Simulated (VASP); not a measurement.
# SiTe (P1) in VASP: single point with PBE

Aim: the single point of SiTe with PBE.

Program: VASP 6.6.1. These are calculated values, not measurements. Logs are shortened: lines on timing, memory, paths and dates and some standing lists are left out, and cuts for length are marked.

## 1. Starting point

The typed cell holds 2 atoms: a = 4.089 Å, b = 4.013 Å, c = 4.079 Å, α = 61.93°, β = 60.83°, γ = 61.02°.

The cell was built by a generator and needn't be a form met in nature.

## 2. Single point, PBE, collinear spin, zero start

Input file INCAR:

```
PREC = Accurate
ENCUT = 520
EDIFF = 1E-6
ISMEAR = -1
SIGMA = 0.098
LREAL = F
LASPH = T
NELM = 150
ALGO = Normal
ISIF = 2
LWAVE = F
LCHARG = F
ISPIN = 2
MAGMOM = 0 0
LORBIT = 11
GGA = PE
NBANDS = 16
NELECT = 11.0
```

Input file KPOINTS:

```
Automatic mesh
0
Gamma
  5 5 5
  0.5 0.5 0.5
```

Input file POSCAR:

```
SiTe
1.0
   -0.0559240000      2.9069380000      2.8756870000
    2.8157330000     -0.0388940000      2.8586570000
    2.8467620000      2.9209370000     -0.0699240000
Si Te
1 1
Direct
    0.9515420000      0.9892300000      0.0357420000
    0.2590810000      0.2717430000      0.2573280000
```

Potentials or basis: VASP PAW PBE potentials, release 64 (Si, Te).

Command:

```console
> cat potpaw_PBE.64/Si/POTCAR potpaw_PBE.64/Te/POTCAR > POTCAR
> mpirun -np 1 vasp_std > vasp.out
```

OUTCAR:

```text
PREC = Accurate
   ENCUT = 520
   EDIFF = 1E-6
   ISMEAR = -1
   LREAL = F
   LASPH = T
   NELM = 150
   ISIF = 2
   ISPIN = 2
   LORBIT = 11
   GGA = PE
   NELECT = 11.0

 ion  position               nearest neighbor table
   1  0.952  0.989  0.036-   2 2.34   2 2.42   2 2.66   2 2.67
   2  0.259  0.272  0.257-   1 2.34   1 2.42   1 2.66   1 2.67

  LATTYP: Found a triclinic cell.
 ALAT       =     6.9803240049
 B/A-ratio  =     0.5748591241
 C/A-ratio  =     0.5924518040
 COS(alpha) =     0.0149354543
 COS(beta)  =     0.3062350234
 COS(gamma) =     0.8586892823

  Lattice vectors:

 A1 = (  -2.7598090000,  -2.8680440000,  -5.7343440000)
 A2 = (  -2.8157330000,   0.0388940000,  -2.8586570000)
 A3 = (   2.9026860000,   0.0139990000,  -2.9456110000)

Analysis of symmetry for initial positions (statically):
=====================================================================
 Subroutine PRICEL returns:
 Original cell was already a primitive cell.

 Routine SETGRP: Setting up the symmetry group for a
 triclinic supercell.

 Subroutine GETGRP returns: Found  1 space group operations
 (whereof  1 operations were pure point group operations)
 out of a pool of  2 trial point group operations.

The static configuration has the point symmetry C_1 .

Analysis of symmetry for dynamics (positions and initial velocities):
=====================================================================
 Subroutine PRICEL returns:
 Original cell was already a primitive cell.

 Routine SETGRP: Setting up the symmetry group for a
 triclinic supercell.

 Subroutine GETGRP returns: Found  1 space group operations
 (whereof  1 operations were pure point group operations)
 out of a pool of  2 trial point group operations.

The dynamic configuration has the point symmetry C_1 .

Analysis of structural, dynamic, and magnetic symmetry:
=====================================================================
 Subroutine PRICEL returns:
 Original cell was already a primitive cell.

 Routine SETGRP: Setting up the symmetry group for a
 triclinic supercell.

 Subroutine GETGRP returns: Found  1 space group operations
 (whereof  1 operations were pure point group operations)
 out of a pool of  2 trial point group operations.

The overall configuration has the point symmetry C_1 .

 Subroutine INISYM returns: Found  1 space group operations
[... 112 lines left out ...]
   ISMEAR =    -1;   SIGMA  =   0.10  broadening in eV -4-tet -1-fermi 0-gaus
   EFERMI_NEDOS =   21; number of points for ismear=-14 and -15
   IALGO  =     38    algorithm
   IMIX   =      4    mixing-type and parameters
     AMIX     =   0.40;   BMIX     =  1.00
     AMIX_MAG =   1.60;   BMIX_MAG =  1.00
  volume/ion in A,a.u.               =      24.33       164.20
  Fermi-wavevector in a.u.,A,eV,Ry     =   0.997239  1.884509 13.530802  0.994486
  Thomas-Fermi vector in A             =   2.129382
   LORBIT       =     11    0 simple, 1 ext, 2 COOP (PROOUT), +10 PAW based schemes
   GGA     = PE    functional components
   LHFCALC =     F    Hartree Fock is set to
   AEXX    =    0.0000 exact exchange contribution
   IVDW    =     0    specifies the selected vdW correction
   LEPSILON=     F    determine dielectric tensor
   LRPA    =     F    only Hartree local field effects (RPA)
 spin polarized calculation
  energy-cutoff  :      520.00
  volume of cell :       48.67
 maximum number of plane-waves:      1326
   NGX = 15   NGY = 15   NGZ = 15

 number of electron      11.0000000 magnetization       0.0000032

 number of electron      11.0000000 magnetization      -0.0000001

 Free energy of the ion-electron system (eV)
  ---------------------------------------------------
  ext. energy  EPLUGINS =         0.00000000
  ---------------------------------------------------
  free energy    TOTEN  =         2.05472331 eV

  energy without entropy =        2.10105256  energy(sigma->0) =        2.07788794

 E-fermi :   8.4270     XC(G=0): -10.0147

 val. band max:        8.4002888052   @ k =   0.3000   0.5000   0.1000
 cond. band min:       8.4412894220   @ k =   0.3000   0.1000   0.3000
 fundamental gap:      0.0410006168
 Fermi energy:         8.4270034001

 spin component 1

 k-point     1 :       0.1000    0.1000    0.1000
  band No.  band energies     occupation
      1      -7.3564      1.00000
      2       3.4261      1.00000
      3       3.9451      1.00000
      4       4.7042      1.00000
      5       6.0732      1.00000
      6       7.7768      0.99869
[... 435 lines left out ...]
      5       7.8969      0.99555
      6       8.5168      0.28565
[... 8 lines left out ...]
     15      20.6090      0.00000
     16      21.7614      0.00000

 [... further k-points ...]

 spin component 2

 k-point     1 :       0.1000    0.1000    0.1000
  band No.  band energies     occupation
      1      -7.3564      1.00000
      2       3.4261      1.00000
      3       3.9451      1.00000
      4       4.7042      1.00000
      5       6.0732      1.00000
      6       7.7768      0.99869
[... 435 lines left out ...]
      5       7.8969      0.99555
      6       8.5168      0.28565
[... 8 lines left out ...]
     15      20.6090      0.00000
     16      21.7614      0.00000

 [... further k-points ...]
[... 5 lines left out ...]
  --------------------------------------------------------------------------------------
  -------------------------------------------------------------------------------------
  Total       18.7389066     19.3095843     18.6701751     -1.9010707      0.3678462     -0.4389894
  in kB      616.9295496    635.7176195    614.6667419    -62.5877858     12.1103737    -14.4525782
  external PRESSURE =     622.4379704 kB  Pullay stress =       0.0000000 kB

 VOLUME and BASIS-vectors are now :
 -----------------------------------------------------------------------------
  energy-cutoff  :      520.00
  volume of cell :       48.67
      direct lattice vectors                 reciprocal lattice vectors
    -0.055924000  2.906938000  2.875687000    -0.171523451  0.171267952  0.171278169
     2.815733000 -0.038894000  2.858657000     0.176778284 -0.168138054  0.173403102
     2.846762000  2.920937000 -0.069924000     0.173055308  0.169669911 -0.168148330

 POSITION                                       TOTAL-FORCE (eV/Angst)
 -----------------------------------------------------------------------------------
      2.83394      2.83200      5.56171        -0.212604      0.233058      0.949504
      1.48322      1.49420      1.50386         0.212604     -0.233058     -0.949504
 -----------------------------------------------------------------------------------
    total drift:                                0.000123     -0.000257     -0.000006

  FREE ENERGIE OF THE ION-ELECTRON SYSTEM (eV)
  ---------------------------------------------------
  free  energy   TOTEN  =         2.0547233148 eV

  energy  without entropy=        2.1010525591  energy(sigma->0) =        2.07788794

 total charge

# of ion       s       p       d       tot
------------------------------------------
    1        0.927   0.892   0.000   1.819
    2        1.429   2.103   0.173   3.705
--------------------------------------------------
tot          2.356   2.995   0.173   5.524

 magnetization (x)

# of ion       s       p       d       tot
------------------------------------------
    1        0.000   0.000   0.000   0.000
    2        0.000   0.000   0.000   0.000
--------------------------------------------------
tot          0.000   0.000   0.000   0.000
```

OSZICAR:

```text
N       E                     dE             d eps       ncg     rms          rms(c)
DAV:   1     0.367124909611E+02    0.36712E+02   -0.39622E+03  4032   0.521E+02
DAV:   2     0.328584993460E+01   -0.33427E+02   -0.31717E+02  5536   0.983E+01
DAV:   3     0.187154953227E+01   -0.14143E+01   -0.14085E+01  5152   0.188E+01
DAV:   4     0.185443516058E+01   -0.17114E-01   -0.17113E-01  5456   0.243E+00
DAV:   5     0.185409282954E+01   -0.34233E-03   -0.34233E-03  5424   0.340E-01    0.181E+01
DAV:   6     0.201675614505E+01    0.16266E+00   -0.52086E-01  5400   0.265E+00    0.101E+01
DAV:   7     0.205263879420E+01    0.35883E-01   -0.14642E-01  5800   0.149E+00    0.207E+00
DAV:   8     0.205431295241E+01    0.16742E-02   -0.10151E-02  4856   0.477E-01    0.466E-01
DAV:   9     0.205462068586E+01    0.30773E-03   -0.12940E-03  5736   0.145E-01    0.194E-01
DAV:  10     0.205471981890E+01    0.99133E-04   -0.11377E-04  4640   0.477E-02    0.119E-01
DAV:  11     0.205472247591E+01    0.26570E-05   -0.12047E-05  5824   0.163E-02    0.260E-02
DAV:  12     0.205472331482E+01    0.83891E-06   -0.54500E-07  3512   0.374E-03
   1 F= 0.20547233E+01 E0= 0.20778879E+01  d E =-.463292E-01  mag=    -0.0000
```

stdout:

```text
POSCAR found type information on POSCAR SiTe
 POSCAR found :  2 types and       2 ions
 scaLAPACK will be used
 LDA part: xc-table for (Slater+PW92), standard interpolation
 POSCAR, INCAR and KPOINTS ok, starting setup
 FFT: planning ... GRIDC
 FFT: planning ... GRID_SOFT
 FFT: planning ... GRID
 WAVECAR not read
 entering main loop
 the old and the new charge density differ
 old charge density:    10.00000 new   11.00000
    0.181E+01
```

It took 33 s on 1 thread of Intel Xeon 6975P-C (Granite Rapids), shared host; peak memory 0.23 GiB.

Results:

* Free energy: 2.0547 eV
* Largest force: 1.001 eV/Å
* Band gap on the k mesh: none (metal or under the smearing width)
* Net moment: 0.00 μB per cell
* Valence electrons inside the program's atomic spheres: Si 1.82; Te 3.71

Forces on the atoms (eV/Å):
```
Si  -0.213  0.233  0.950
Te   0.213 -0.233 -0.950
```

Caveat: the k mesh is coarse (spacing up to 0.38 Å⁻¹), so the values aren't converged; the cell carries a net charge on a neutralising background, which shifts energy and pressure; the cell is charged against a uniform background, so pressure and absolute levels hang on convention; the pressure on the cell as given is tens of GPa; forces of over 1 eV/Å show positions far from the minimum, so gaps and moduli don't describe the material at rest. The run has no spin-orbit coupling, so splittings on Te are missing.
